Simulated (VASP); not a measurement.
Level of theory: PBE GGA with D3 dispersion (Becke-Johnson damping), VASP's PBE PAW potentials (set 64) (plane waves; VASP).

Input for VASP

### INCAR
```
SYSTEM = NbRu
PREC = Accurate; ENCUT = 400; LREAL = .FALSE.
LASPH = .TRUE.
EDIFF = 1E-7; NELM = 100; ALGO = Normal
LMAXMIX = 4
ISMEAR = -5
GGA = PE; IVDW = 12
ISIF = 2
LWAVE = .FALSE.; LCHARG = .TRUE.; LORBIT = 11
NEDOS = 601
```

### KPOINTS
```
kpoints
0
gamma
  13 13 12
```

POSCAR:
```
NbRu
1.0
  3.0445090397   0.0000000000   0.0000000000
  0.0000000000   3.0445090397   0.0000000000
  0.0000000000   0.0000000000   3.3348332264
Ru Nb
1 1
Cart
  1.5222545198   1.5222545198   1.6674166132
  0.0000000000   0.0000000000   0.0000000000
```

POTCAR, in this order: Ru_pv Nb_sv (PBE.64 set). Program: vasp_std.

Problem. What does the run give for the energy per atom (σ→0), dispersion energy?

Solution. 
energy per atom (σ→0): -10.592 eV/atom
dispersion energy: -1.382 eV

OSZICAR:
```
...
DAV:   9    -0.198030845998E+02    0.80291E-04   -0.56509E-02  9191   0.203E+00    0.199E-01
DAV:  10    -0.198026996697E+02    0.38493E-03   -0.45947E-03 11174   0.514E-01    0.452E-02
DAV:  11    -0.198027010460E+02   -0.13763E-05   -0.12986E-04  9186   0.112E-01    0.281E-02
DAV:  12    -0.198026759659E+02    0.25080E-04   -0.14945E-05  8060   0.325E-02    0.488E-03
DAV:  13    -0.198026785355E+02   -0.25695E-05   -0.16831E-06  9111   0.155E-02    0.211E-03
DAV:  14    -0.198026795207E+02   -0.98527E-06   -0.81266E-08  4032   0.314E-03    0.288E-04
DAV:  15    -0.198026795532E+02   -0.32502E-07   -0.12008E-08  3760   0.136E-03
   1 F= -.21184503E+02 E0= -.21184503E+02  d E =0.000000E+00
```

The structure comes from a measured NbRu entry (P4/mmm) of the Crystallography Open Database, whose conditions weren't checked. It was relaxed first. The electron count is odd and the run is not spin-polarised, which forces a metal.
